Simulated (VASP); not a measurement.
Computed with PBEsol GGA, VASP's PBE PAW potentials (set 64) (plane waves; VASP 6.6.1).

VASP ran on this input.

POSCAR:
```
HgO
1
    3.6034077701    -0.0000000000    -0.0000000000
   -1.8017038851     3.1206429742     0.0000000000
    0.0000000000    -0.0000000000     8.7347776398
Hg O
3 3
Direct
  0.7555359957   0.7555359957   0.0000000000
  0.2444640043   0.0000000000   0.6666670000
  1.0000000000   0.2444640043   0.3333330000
  0.4640753457   0.4640753457   0.5000000000
  0.5359246543   0.0000000000   0.1666670000
  0.0000000000   0.5359246543   0.8333330000
```

**KPOINTS**
```
Automatic mesh
0
Gamma
8 8 3
0 0 0
```

**INCAR**
```
ISMEAR=-5   ! tetrahedra, Bloechl
NEDOS=601
LWAVE=.FALSE.
ISIF=2   ! forces and stress, cell fixed
LASPH=.TRUE.
NELM=100   ! most electronic steps
ENCUT=520
LORBIT=11   ! lm-projected
PREC=Accurate
EDIFF=1E-7
LMAXMIX=6   ! l cut-off of mixed one-centre charges
ALGO=Normal
SYSTEM=HgO
LCHARG=.TRUE.
GGA=PS   ! PBEsol
LREAL=.FALSE.
```

POTCAR, in this order: Hg O (PBE.64 set). Program: vasp_std.

What VASP printed:

### OSZICAR
```
       N       E                     dE             d eps       ncg     rms          rms(c)
DAV:   1     0.477028939308E+03    0.47703E+03   -0.28796E+04  1600   0.166E+03
DAV:   2     0.845808213988E+01   -0.46857E+03   -0.45609E+03  1752   0.427E+02
DAV:   3    -0.237148691309E+02   -0.32173E+02   -0.31870E+02  1896   0.114E+02
DAV:   4    -0.241172742484E+02   -0.40241E+00   -0.40191E+00  1680   0.137E+01
DAV:   5    -0.241207704044E+02   -0.34962E-02   -0.34948E-02  1896   0.113E+00    0.235E+01
DAV:   6    -0.194388608006E+02    0.46819E+01   -0.24415E+01  2376   0.531E+01    0.166E+01
DAV:   7    -0.192896349942E+02    0.14923E+00   -0.28368E+00  1600   0.133E+01    0.982E+00
DAV:   8    -0.192756507203E+02    0.13984E-01   -0.11660E+00  1760   0.664E+00    0.211E+00
DAV:   9    -0.191998354600E+02    0.75815E-01   -0.30981E-01  2200   0.420E+00    0.414E-01
DAV:  10    -0.192017296300E+02   -0.18942E-02   -0.28324E-02  1656   0.110E+00    0.182E-01
DAV:  11    -0.192017285948E+02    0.10352E-05   -0.11174E-03  1920   0.220E-01    0.844E-02
DAV:  12    -0.192017183874E+02    0.10207E-04   -0.26651E-04  1768   0.106E-01    0.181E-02
DAV:  13    -0.192017205212E+02   -0.21337E-05   -0.23636E-05  1752   0.309E-02    0.636E-03
DAV:  14    -0.192017207700E+02   -0.24885E-06   -0.19934E-06  1752   0.858E-03    0.199E-03
DAV:  15    -0.192017207938E+02   -0.23792E-07   -0.11285E-07  1040   0.202E-03
   1 F= -.19201721E+02 E0= -.19201721E+02  d E =0.000000E+00
```

File OUTCAR:
```
------------------------ aborting loop because EDIFF is reached ----------------------------------------
  FORCE on cell =-STRESS in cart. coord.  units (eV):
  Direction    XX          YY          ZZ          XY          YZ          ZX
  --------------------------------------------------------------------------------------
  Total       -0.0075519     -0.0075519      0.0191748      0.0000000     -0.0000000     -0.0000000
  in kB       -0.1231857     -0.1231857      0.3127748      0.0000000     -0.0000000     -0.0000000
  external PRESSURE =       0.0221345 kB  Pullay stress =       0.0000000 kB
  volume of cell :       98.22
      direct lattice vectors                 reciprocal lattice vectors
     3.603407770  0.000000000  0.000000000     0.277515081  0.160223391  0.000000000
    -1.801703885  3.120642974  0.000000000     0.000000000  0.320446782  0.000000000
     0.000000000  0.000000000  8.734777640     0.000000000  0.000000000  0.114484883
  FREE ENERGIE OF THE ION-ELECTRON SYSTEM (eV)
  ---------------------------------------------------
  free  energy   TOTEN  =       -19.2017207938 eV

  energy  without entropy=      -19.2017207938  energy(sigma->0) =      -19.20172079

 total charge

# of ion       s       p       d       tot
------------------------------------------
    1        0.729   0.335   9.378  10.442
    2        0.729   0.335   9.378  10.442
    3        0.729   0.335   9.378  10.442
    4        1.579   3.292   0.000   4.871
    5        1.579   3.292   0.000   4.871
    6        1.579   3.292   0.000   4.871
--------------------------------------------------
tot          6.923  10.883  28.134  45.940
```
(Selected blocks of OUTCAR.)

Without a dispersion term in the relaxation, distances and binding between the weakly bound layers, chains or molecules are unreliable, and so is what depends on them.

The structure comes from a computed database's HgO entry (P3_221); how it stands against other phases isn't given here. It was relaxed first, which changed the volume by -9 %.
